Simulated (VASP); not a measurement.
```xyz
2
Lattice="3.9785 0.0000 0.0000 0.0000 3.9785 0.0000 0.0000 0.0000 3.9785" Properties=species:S:1:pos:R:3 pbc="T T T"
Tl     0.0000     0.0000     0.0000
Br     1.9892     1.9892     1.9892
```

Method: SCAN meta-GGA, VASP's PBE PAW potentials (set 64) (plane waves; VASP 6.6.1). Numerical set-up: 520 eV cut-off, 8×8×8 Γ-centred mesh, tetrahedra with Blöchl corrections, potentials Tl_d Br.

Unless said otherwise, spin-orbit coupling is left out, though it shifts the bands of the heavy elements here.

Problem. Estimate the energy per atom (σ→0), band gap (over mesh and band path) with the smallest direct gap where there is one.

Solution. 
band gap (over mesh and band path): 2.25 eV
smallest direct gap (over mesh and band path): 2.25 eV
energy per atom (σ→0): -46.742 eV/atom

The compound is TlBr in the CsCl type structure. It was relaxed first.
